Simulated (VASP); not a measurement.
# Ta3Si5C5N3 in VASP: further runs, part 2 of 3

VASP 6.6.1. Earlier steps stand in the parts before.

## (3) Single point, PBE

Contents of INCAR:

```
ALGO = Normal
EDIFF = 1E-7
ENCUT = 520
GGA = PE
ISIF = 2
ISMEAR = -1
ISYM = 0
LASPH = T
LCHARG = F
LREAL = Auto
LWAVE = F
NBANDS = 58
NELM = 100
PREC = Accurate
SIGMA = 0.1379
```

Contents of KPOINTS:

```
Automatic mesh
0
Gamma
  1 1 1
  0.25 0.25 0.25
```

Contents of POSCAR:

```
Ta3Si5C5N3
1.0
    5.5208870000     -0.3069000000      0.1387320000
   -0.3069000000      5.9781400000     -0.0034560000
    0.1387320000     -0.0034560000      5.8739650000
Si C Ta N
5 5 3 3
Direct
    0.5220990468      0.5493203263      0.0626788900
    0.7463760035      0.4246178843      0.3803135095
    0.1186662372      0.5216614489      0.0950538618
    0.7685690635      0.4190632289      0.7973975261
    0.2686684855      0.0660867250      0.9821574489
    0.4126046526     -0.0548973587      0.5201203627
   -0.0110859733      0.2234298701      0.0952918774
    0.0388614535      0.6298668583      0.8338194887
    0.0264656762      0.5783273567      0.3884803643
    0.2949257002      0.1902097502      0.4779568371
    0.3291433077      0.5306435386      0.5816790183
    1.0072038521      0.9004188977      0.4821663804
    0.6952556729     -0.0311857680      0.9780517950
    0.5343054298      0.8335295608      0.6716065583
    0.0217411032      0.8690391598      0.8317183049
   -0.1576577325      0.1433536722      0.2918055526
```

Potentials or basis: VASP PAW PBE potentials, release 64 (Si, C, Ta_pv, N).

The run is started by

```
$ cat potpaw_PBE.64/Si/POTCAR potpaw_PBE.64/C/POTCAR potpaw_PBE.64/Ta_pv/POTCAR potpaw_PBE.64/N/POTCAR > POTCAR
$ mpirun -np 1 vasp_std > vasp.out
```

OUTCAR:

```text
EDIFF = 1E-7
   ENCUT = 520
   GGA = PE
   ISIF = 2
   ISMEAR = -1
   ISYM = 0
   LASPH = T
   LREAL = Auto
   NELM = 100
   PREC = Accurate

 ion  position               nearest neighbor table
   1  0.522  0.549  0.063-   4 2.22   3 2.22   2 2.45  13 2.63  11 3.07   5 3.12  11 3.18
   2  0.746  0.425  0.380-   9 1.72  16 1.88   1 2.45   4 2.46   7 2.48   3 2.61  11 2.68  12 3.12

   3  0.119  0.522  0.095-   8 1.76   9 1.82   7 1.85   1 2.22   2 2.61   4 2.69   5 3.00  11 3.14
                            11 3.18  12 3.29
   4  0.769  0.419  0.797-   8 1.87   1 2.22   2 2.46   7 2.54   3 2.69  13 2.88  11 2.93  11 3.29

   5  0.269  0.066  0.982-  15 1.95   7 1.98  13 2.49   3 3.00   1 3.12  13 3.16  12 3.32
   6  0.413  0.945  0.520-  14 1.36  10 1.69  12 2.25  11 2.50
   7  0.989  0.223  0.095-  16 1.43   3 1.85   5 1.98  13 2.24   2 2.48   4 2.54
   8  0.039  0.630  0.834-  15 1.44   3 1.76   4 1.87  11 2.26  12 2.65
   9  0.026  0.578  0.388-   2 1.72   3 1.82  12 2.02  11 2.11
  10  0.295  0.190  0.478-   6 1.69  11 2.12  12 2.22
  11  0.329  0.531  0.582-   9 2.11  14 2.11  10 2.12   8 2.26   6 2.50   2 2.68   4 2.93  12 3.06
                             1 3.07   3 3.14   3 3.18   1 3.18   4 3.29
  12  0.007  0.900  0.482-   9 2.02  15 2.07  16 2.14  10 2.22   6 2.25   8 2.65  11 3.06   2 3.12
                             3 3.29   5 3.32  13 3.36  13 3.55
  13  0.695  0.969  0.978-  15 2.11  14 2.16   7 2.24  16 2.26   5 2.49   1 2.63   4 2.88   5 3.16
                            12 3.36  12 3.55
  14  0.534  0.834  0.672-   6 1.36  11 2.11  13 2.16
  15  0.022  0.869  0.832-   8 1.44   5 1.95  12 2.07  13 2.11
  16  0.842  0.143  0.292-   7 1.43   2 1.88  12 2.14  13 2.26

IMPORTANT INFORMATION: All symmetrisations will be switched off!
NOSYMM: (Re-)initialisation of all symmetry stuff for point group C_1.

----------------------------------------------------------------------------------------

                                     Primitive cell

  volume of cell :     193.2000

  direct lattice vectors                    reciprocal lattice vectors
     5.520887000 -0.306900000  0.138732000     0.181756601  0.009328367 -0.004287260
    -0.306900000  5.978140000 -0.003456000     0.009328367  0.167754930 -0.000121618
     0.138732000 -0.003456000  5.873965000    -0.004287260 -0.000121618  0.170343943

  length of vectors
     5.531150644  5.986013483  5.875604082     0.182046316  0.168014135  0.170397929

  position of ions in fractional coordinates (direct lattice)
     0.522099047  0.549320326  0.062678890
     0.746376004  0.424617884  0.380313509
     0.118666237  0.521661449  0.095053862
     0.768569064  0.419063229  0.797397526
     0.268668486  0.066086725  0.982157449
     0.412604653  0.945102641  0.520120363
[... 8 lines left out ...]
     0.021741103  0.869039160  0.831718305
     0.842342268  0.143353672  0.291805553

  ion indices of the primitive-cell ions
   primitive index   ion index
                 1           1
                 2           2
                 3           3
                 4           4
                 5           5
                 6           6
[... 8 lines left out ...]
                15          15
                16          16

----------------------------------------------------------------------------------------

 KPOINTS: Automatic mesh

Automatic generation of k-mesh.
 Grid dimensions read from file:
 generate k-points for:    1    1    1

 Generating k-lattice:

  Cartesian coordinates                     Fractional coordinates (reciprocal lattice)
     0.181756601  0.009328367 -0.004287260     1.000000000  0.000000000  0.000000000
     0.009328367  0.167754930 -0.000121618    -0.000000000  1.000000000  0.000000000
    -0.004287260 -0.000121618  0.170343943     0.000000000 -0.000000000  1.000000000

  Length of vectors
     0.182046316  0.168014135  0.170397929

  Shift w.r.t. Gamma in fractional coordinates (k-lattice)
     0.250000000  0.250000000  0.250000000

 Subroutine IBZKPT returns following result:
 ===========================================

 Found      1 irreducible k-points:

 Following reciprocal coordinates:
            Coordinates               Weight
  0.250000  0.250000  0.250000      2.000000
   k-points           NKPTS =      1   k-points in BZ     NKDIM =      1   number of bands    NBANDS=     58
   number of dos      NEDOS =    301   number of ions     NIONS =     16
   total plane-waves  NPLWV =  96768
   dimension x,y,z NGX =    42 NGY =   48 NGZ =   48
   dimension x,y,z NGXF=    84 NGYF=   96 NGZF=   96
   ions per type =               5   5   3   3
   NGX,Y,Z   is equivalent  to a cutoff of  12.62, 13.33, 13.58 a.u.
   NGXF,Y,Z  is equivalent  to a cutoff of  25.25, 26.66, 27.16 a.u.
 SYSTEM =  unknown system
   PREC   = accura    normal or accurate (medium, high low for compatibility)
   ISTART =      0    job   : 0-new  1-cont  2-samecut
   ICHARG =      2    charge: 1-file 2-atom 10-const
   ISPIN  =      1    spin polarized calculation?
   LNONCOLLINEAR =      F non collinear calculations
   LSORBIT =      F    spin-orbit coupling
   LASPH  =      T    aspherical Exc in radial PAW
   ENCUT  =  520.0 eV  38.22 Ry    6.18 a.u.  10.28 11.13 10.92*2*pi/ulx,y,z
   NELM   =    100;   NELMIN=  2; NELMDL= -5     # of ELM steps
   EDIFF  = 0.1E-06   stopping-criterion for ELM
   LREAL  =      T    real-space projection
   EDIFFG = 0.1E-05   stopping-criterion for IOM
   NSW    =      0    number of steps for IOM
   IBRION =     -1    ionic relax: 0-MD 1-quasi-New 2-CG
   NFREE  =      0    steps in history (QN), initial steepest desc. (CG)
   ISIF   =      2    stress and relaxation
   ISYM   =      0    0-nonsym 1-usesym 2-fastsym
   POTIM  = 0.5000    time-step for ionic-motion
   TEBEG  =    0.0;   TEEND  =   0.0 temperature during run
   PSTRESS=    0.0 pullay stress
   NELECT =      88.0000    total number of electrons
   NUPDOWN=      -1.0000    fix difference up-down
   EMIN   =  10.00;   EMAX   =-10.00  energy-range for DOS
   EFERMI =   0.00;   METHOD = LEGACY
   ISMEAR =    -1;   SIGMA  =   0.14  broadening in eV -4-tet -1-fermi 0-gaus
   EFERMI_NEDOS =   21; number of points for ismear=-14 and -15
   IALGO  =     38    algorithm
   IMIX   =      4    mixing-type and parameters
     AMIX     =   0.40;   BMIX     =  1.00
     AMIX_MAG =   1.60;   BMIX_MAG =  1.00
  volume/ion in A,a.u.               =      12.07        81.49
  Fermi-wavevector in a.u.,A,eV,Ry     =   1.259602  2.380303 21.586967  1.586597
  Thomas-Fermi vector in A             =   2.393154
   LORBIT       =      0    0 simple, 1 ext, 2 COOP (PROOUT), +10 PAW based schemes
   GGA     = PE    functional components
   LHFCALC =     F    Hartree Fock is set to
   AEXX    =    0.0000 exact exchange contribution
   IVDW    =     0    specifies the selected vdW correction
   LEPSILON=     F    determine dielectric tensor
   LRPA    =     F    only Hartree local field effects (RPA)
 non-spin polarized calculation
  energy-cutoff  :      520.00
  volume of cell :      193.20
 maximum number of plane-waves:      5196
 NGX is ok and might be reduce to    42
   NGX = 21   NGY = 23   NGZ = 21

 number of electron      88.0000000 magnetization

 Free energy of the ion-electron system (eV)
  ---------------------------------------------------
  ext. energy  EPLUGINS =         0.00000000
  ---------------------------------------------------
  free energy    TOTEN  =      -126.19247440 eV

  energy without entropy =     -126.02463209  energy(sigma->0) =     -126.10855325

 E-fermi :   7.4184     XC(G=0): -11.4338

 val. band max:        7.0589151580   @ k =   0.2500   0.2500   0.2500
 cond. band min:       7.8161920354   @ k =   0.2500   0.2500   0.2500
 fundamental gap:      0.7572768774
 Fermi energy:         7.4184296823

 k-point     1 :       0.2500    0.2500    0.2500
  band No.  band energies     occupation
      1     -28.1842      2.00000
      2     -27.9530      2.00000
      3     -27.8798      2.00000
      4     -27.7913      2.00000
      5     -27.7059      2.00000
      6     -27.6342      2.00000
[... 48 lines left out ...]
     55      10.5030      0.00000
     56      10.9102      0.00000
 [bands above 56 left out]

------------------------ aborting loop because EDIFF is reached ----------------------------------------

  FORCE on cell =-STRESS in cart. coord.  units (eV):
  Direction    XX          YY          ZZ          XY          YZ          ZX
  --------------------------------------------------------------------------------------
  -------------------------------------------------------------------------------------
  Total       10.8613026     -2.0485424     11.5356304      1.7501428      5.8710712     -1.3826697
  in kB       90.0710864    -16.9882423     95.6631817     14.5136612     48.6878768    -11.4662640
  external PRESSURE =      56.2486753 kB  Pullay stress =       0.0000000 kB

 VOLUME and BASIS-vectors are now :
 -----------------------------------------------------------------------------
  energy-cutoff  :      520.00
  volume of cell :      193.20
      direct lattice vectors                 reciprocal lattice vectors
     5.520887000 -0.306900000  0.138732000     0.181756601  0.009328367 -0.004287260
    -0.306900000  5.978140000 -0.003456000     0.009328367  0.167754930 -0.000121618
     0.138732000 -0.003456000  5.873965000    -0.004287260 -0.000121618  0.170343943

 POSITION                                       TOTAL-FORCE (eV/Angst)
 -----------------------------------------------------------------------------------
      2.72256      3.12346      0.43871         0.047675      1.203873      1.234153
      4.04310      2.30805      2.33603        -2.300986     -2.921033      0.708495
      0.50823      3.08182      0.57300         1.093657     -1.380488      1.570788
      4.22520      2.26659      4.78906        -0.096337     -2.119348     -0.643453
      1.59926      0.30923      5.80620        -2.453732     -0.059981     -0.199514
      2.06005      5.52153      3.10914        -3.299075      0.974113      0.314089
[... 8 lines left out ...]
     -0.03129      5.18569      4.88550         1.077666     -0.472012     -0.624579
      4.64696      0.59747      1.83042        -0.810370      0.429288     -0.151502
 -----------------------------------------------------------------------------------
    total drift:                                0.006917     -0.000151     -0.017129

  FREE ENERGIE OF THE ION-ELECTRON SYSTEM (eV)
  ---------------------------------------------------
  free  energy   TOTEN  =      -126.1924744002 eV

  energy  without entropy=     -126.0246320918  energy(sigma->0) =     -126.10855325
```

Run time: 18 s. Hardware: 1 thread of Intel Xeon 6975P-C (Granite Rapids), shared host; peak memory 0.3 GiB.

What came out:

```
Free energy   : -126.1925 eV
Pressure      : 5.6 GPa
Largest force : 4.825 eV/Å
```

Forces in eV/Å, atoms in the order of the input:
```
Si   0.048  1.204  1.234
Si  -2.301 -2.921  0.708
Si   1.094 -1.380  1.571
Si  -0.096 -2.119 -0.643
Si  -2.454 -0.060 -0.200
C   -3.299  0.974  0.314
C    0.058 -0.843 -1.384
C    0.129  0.590 -1.479
C    1.007  0.693 -1.252
C    1.881 -3.955  2.024
Ta   0.512 -0.618 -0.403
Ta   1.016  4.525  0.580
Ta   1.403  1.731  0.753
N    0.734  2.222 -1.048
N    1.078 -0.472 -0.625
N   -0.810  0.429 -0.152
```

Caveat: the k points lie up to 1.14 Å⁻¹ apart; the atoms stand as in a frame of molecular dynamics; spin-orbit coupling is left out, which moves the levels of the heavy elements.

## (4) Single point, PBE

Contents of INCAR:

```
SYSTEM = Ta3Si5C5N3
PREC = Accurate
ENCUT = 520
EDIFF = 1E-7
ISMEAR = -1
SIGMA = 0.1379
LREAL = Auto
LASPH = .TRUE.
NELM = 100
ALGO = Normal
ISIF = 2
LWAVE = .FALSE.
LCHARG = .FALSE.
GGA = PE
NBANDS = 58
ISYM = 0
```

KPOINTS is that of step 3.

Contents of POSCAR:

```
Ta3Si5C5N3
1.0
    5.5208870000     -0.3069000000      0.1387320000
   -0.3069000000      5.9781400000     -0.0034560000
    0.1387320000     -0.0034560000      5.8739650000
Si C Ta N
5 5 3 3
Direct
    0.5337678104      0.5697685064      0.0424068656
    0.7145896831      0.3594719458      0.3420267024
    0.1550069446      0.4492635250      0.1390677730
    0.7539796637      0.3656959425      0.7870899364
    0.2781329109     -0.0749445148      1.0321782743
    0.4210306376     -0.0287240105      0.5678648592
    0.0581745151      0.1477735717      0.1141033422
    0.0132037557      0.5665130874      0.8186678140
    0.0277797652      0.6032807288      0.3842726328
    0.3151932070      0.1659916551      0.5395133071
    0.3470067530      0.5662191390      0.5754950723
    0.9889178684      0.9062760973      0.5539625341
    0.7323869340     -0.0332654614      0.9710256242
    0.5898859718      0.8402322711      0.5888727260
   -0.0114709509      0.7784511518      0.9133111476
   -0.1261690530      0.1133191481      0.3255249761
```

Potentials or basis: VASP PAW PBE potentials, release 64 (Si, C, Ta_pv, N).

The run is started by

```
$ cat potpaw_PBE.64/Si/POTCAR potpaw_PBE.64/C/POTCAR potpaw_PBE.64/Ta_pv/POTCAR potpaw_PBE.64/N/POTCAR > POTCAR
$ mpirun -np 1 vasp_std > vasp.out
```

OUTCAR:

```text
SYSTEM = Ta3Si5C5N3
   PREC = Accurate
   ENCUT = 520
   EDIFF = 1E-7
   ISMEAR = -1
   LREAL = Auto
   LASPH = .TRUE.
   NELM = 100
   ISIF = 2
   GGA = PE
   ISYM = 0

 ion  position               nearest neighbor table
   1  0.534  0.570  0.042-   3 2.19   4 2.31   2 2.48  13 2.54   5 2.68  11 2.98  11 3.25
   2  0.715  0.359  0.342-  16 1.80   9 2.17   1 2.48  10 2.60   4 2.63   3 2.66  11 2.79  13 3.21

   3  0.155  0.449  0.139-   7 1.83   9 1.86   1 2.19   8 2.22   2 2.66  11 2.88   5 2.92   4 3.11

   4  0.754  0.366  0.787-   8 1.79   1 2.31  13 2.61   2 2.63  11 2.98   3 3.11
   5  0.278  0.925  0.032-  15 1.91   7 1.94  13 2.51   1 2.68   3 2.92  13 3.09  12 3.30
   6  0.421  0.971  0.568-  14 1.29  10 1.37  12 2.39  11 2.42
   7  0.058  0.148  0.114-  16 1.57   3 1.83   5 1.94  13 2.20
   8  0.013  0.567  0.819-  15 1.40   4 1.79   3 2.22  11 2.28  12 2.58
   9  0.028  0.603  0.384-   3 1.86  12 2.09   2 2.17  11 2.17
  10  0.315  0.166  0.540-   6 1.37  12 2.25  11 2.39   2 2.60
  11  0.347  0.566  0.575-  14 2.01   9 2.17   8 2.28  10 2.39   6 2.42   2 2.79   3 2.88   1 2.98
                             4 2.98  12 2.99   1 3.25
[... 167 lines left out ...]
      2     -27.9130      2.00000
      3     -27.7603      2.00000
      4     -27.6793      2.00000
      5     -27.5758      2.00000
      6     -27.5240      2.00000
[... 48 lines left out ...]
     55      10.6916      0.00000
     56      10.9054      0.00000
 [bands above 56 left out]

------------------------ aborting loop because EDIFF is reached ----------------------------------------

  FORCE on cell =-STRESS in cart. coord.  units (eV):
  Direction    XX          YY          ZZ          XY          YZ          ZX
  --------------------------------------------------------------------------------------
  -------------------------------------------------------------------------------------
  Total       14.7096634      4.9243337     -0.1649144      2.1473778     -2.7934362     -5.5327627
  in kB      121.9849415     40.8367300     -1.3676091     17.8078688    -23.1655305    -45.8823374
  external PRESSURE =      53.8180208 kB  Pullay stress =       0.0000000 kB

 VOLUME and BASIS-vectors are now :
 -----------------------------------------------------------------------------
  energy-cutoff  :      520.00
  volume of cell :      193.20
      direct lattice vectors                 reciprocal lattice vectors
     5.520887000 -0.306900000  0.138732000     0.181756601  0.009328367 -0.004287260
    -0.306900000  5.978140000 -0.003456000     0.009328367  0.167754930 -0.000121618
     0.138732000 -0.003456000  5.873965000    -0.004287260 -0.000121618  0.170343943

 POSITION                                       TOTAL-FORCE (eV/Angst)
 -----------------------------------------------------------------------------------
      2.77789      3.24220      0.32118        -0.081029      0.036777     -0.064003
      3.88230      1.92848      2.10695         0.608740      0.634797      1.475193
      0.73719      2.63771      0.83683        -0.403165      0.795994     -0.521219
      4.15960      1.95207      4.72668        -1.683197     -1.136601     -1.314552
      1.25611      5.44464      0.22440        -2.322514      0.163856      0.556206
      2.10516      5.67525      3.39067        -2.969705      1.445688      0.471428
[... 8 lines left out ...]
      5.34536      4.34715      5.49921         2.244681     -1.446766     -1.302362
      4.83470      0.40813      2.03296         0.618124     -0.019320     -2.919307
 -----------------------------------------------------------------------------------
    total drift:                                0.023985     -0.026242     -0.012896

  FREE ENERGIE OF THE ION-ELECTRON SYSTEM (eV)
  ---------------------------------------------------
  free  energy   TOTEN  =      -127.2624669285 eV

  energy  without entropy=     -127.1590942775  energy(sigma->0) =     -127.21078060
```

OSZICAR:

```text
N       E                     dE             d eps       ncg     rms          rms(c)
DAV:   1     0.585980405022E+03    0.58598E+03   -0.43738E+04   116   0.143E+03
DAV:   2    -0.932696774543E+02   -0.67925E+03   -0.65817E+03   134   0.365E+02
DAV:   3    -0.142067115102E+03   -0.48797E+02   -0.48067E+02   152   0.896E+01
DAV:   4    -0.143134990851E+03   -0.10679E+01   -0.10632E+01   144   0.135E+01
DAV:   5    -0.143157230321E+03   -0.22239E-01   -0.22196E-01   144   0.200E+00    0.414E+01
DAV:   6    -0.128218778019E+03    0.14938E+02   -0.90628E+01   152   0.350E+01    0.175E+01
DAV:   7    -0.127510241444E+03    0.70854E+00   -0.13411E+01   152   0.145E+01    0.119E+01
DAV:   8    -0.127301912293E+03    0.20833E+00   -0.15733E+00   144   0.564E+00    0.439E+00
DAV:   9    -0.127272875131E+03    0.29037E-01   -0.46448E-01   144   0.373E+00    0.995E-01
DAV:  10    -0.127262477363E+03    0.10398E-01   -0.91945E-02   144   0.146E+00    0.544E-01
DAV:  11    -0.127262434108E+03    0.43254E-04   -0.12116E-02   144   0.502E-01    0.325E-01
DAV:  12    -0.127262420595E+03    0.13514E-04   -0.13609E-03   144   0.197E-01    0.158E-01
DAV:  13    -0.127262470668E+03   -0.50073E-04   -0.58730E-04   144   0.116E-01    0.476E-02
DAV:  14    -0.127262465679E+03    0.49890E-05   -0.65189E-05   144   0.448E-02    0.206E-02
DAV:  15    -0.127262466887E+03   -0.12085E-05   -0.20476E-05   144   0.197E-02    0.722E-03
DAV:  16    -0.127262466897E+03   -0.95515E-08   -0.42255E-06   152   0.940E-03    0.240E-03
DAV:  17    -0.127262466929E+03   -0.31945E-07   -0.70762E-07   128   0.407E-03
   1 F= -.12726247E+03 E0= -.12721078E+03  d E =-.103373E+00
```

stdout:

```text
POSCAR found type information on POSCAR SiC TaN
 POSCAR found :  4 types and      16 ions
 scaLAPACK will be used
 LDA part: xc-table for (Slater+PW92), standard interpolation
 POSCAR, INCAR and KPOINTS ok, starting setup
 FFT: planning ... GRIDC
 FFT: planning ... GRID_SOFT
 FFT: planning ... GRID
 WAVECAR not read
 entering main loop
```

Run time: 17 s. Hardware: 1 thread of Intel Xeon 6975P-C (Granite Rapids), shared host; peak memory 0.3 GiB.

Results:

```yaml
Free_energy: -127.2625 eV
Pressure: 5.4 GPa
Largest_force: 3.336 eV/Å
```

Forces on the atoms (eV/Å):
```
Si  -0.081  0.037 -0.064
Si   0.609  0.635  1.475
Si  -0.403  0.796 -0.521
Si  -1.683 -1.137 -1.315
Si  -2.323  0.164  0.556
C   -2.970  1.446  0.471
C   -1.425  0.679  1.653
C    1.753  0.761  0.654
C    0.056 -1.616 -2.263
C   -0.012  0.386  1.034
Ta  -0.490 -3.042  1.177
Ta   1.526 -0.230 -1.313
Ta  -0.590  2.694  1.731
N    3.169 -0.105  0.946
N    2.245 -1.447 -1.302
N    0.618 -0.019 -2.919
```

Levels at points of the mesh, in eV from the Fermi level:
| k point | band 41 | band 42 | band 43 | band 44 | band 45 | band 46 | band 47 | band 48 |
| --- | --- | --- | --- | --- | --- | --- | --- | --- |
| (0.25, 0.25, 0.25) | -1.55 | -1.12 | -0.71 | -0.47 | 0.50 | 0.64 | 0.85 | 1.41 |

Caveat: the k points lie up to 1.14 Å⁻¹ apart; the atoms stand as in a frame of molecular dynamics; spin-orbit coupling is left out, which moves the levels of the heavy elements.

(Part 2 of 3 ends here.)
